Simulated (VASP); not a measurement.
Method: SCAN meta-GGA, VASP's PBE PAW potentials (set 64) (plane waves; VASP).

VASP ran on this input.

### INCAR
```
SYSTEM=AuZn
PREC=Accurate; ENCUT=520; LREAL=.FALSE.
LASPH=.TRUE.
EDIFF=1E-7; NELM=100; ALGO=Normal
LMAXMIX=6; LMIXTAU=.TRUE.
ISMEAR=1; SIGMA=0.1
METAGGA=SCAN
ISIF=2
LWAVE=.FALSE.; LCHARG=.FALSE.
```

POSCAR:
```
AuZn
1
    3.0927403863     0.0000000000     0.0000000000
    0.0000000000     3.0927403863     0.0000000000
    0.0000000000     0.0000000000     3.0927403863
Zn Au
1 1
Direct
  0.5000000000   0.5000000000   0.5000000000
  0.0000000000   0.0000000000   0.0000000000
```

File KPOINTS:
```
kpoints
0
G
  12 12 12
```

POTCAR, in this order: Zn Au (PBE.64 set). Program: vasp_std.

Unless said otherwise, spin-orbit coupling is left out, though it shifts the bands of the heavy elements here.

Question: Predict the energy per atom (σ→0), pressure, band gap (on the k-mesh).

Answer: 
The energy per atom (σ→0) is -41.600 eV/atom, the band gap (on the k-mesh) comes out as none (metal, semimetal or under 0.01 eV) and the pressure comes out as 4.86 GPa.

File OSZICAR:
```
...
DAV:  16    -0.832004704787E+02    0.74623E-05   -0.44206E-06  2674   0.243E-02    0.237E-03
DAV:  17    -0.832004701883E+02    0.29039E-06   -0.62544E-07  2639   0.101E-02    0.193E-03
DAV:  18    -0.832004680170E+02    0.21714E-05   -0.25493E-07  2262   0.821E-03    0.705E-04
DAV:  19    -0.832004678248E+02    0.19220E-06   -0.33029E-08  1344   0.211E-03    0.545E-04
DAV:  20    -0.832004675528E+02    0.27197E-06   -0.77259E-09  1281   0.967E-04    0.351E-04
DAV:  21    -0.832004673809E+02    0.17191E-06   -0.64309E-09  1281   0.103E-03    0.129E-04
DAV:  22    -0.832004673006E+02    0.80298E-07   -0.20847E-09  1267   0.506E-04
   1 F= -.83200467E+02 E0= -.83200302E+02  d E =-.495013E-03
```

The compound is AuZn in the CsCl type structure. This cell is one point of a volume scan, at 0.97 of the reference volume. The electron count is odd and the run is not spin-polarised, which forces a metal.
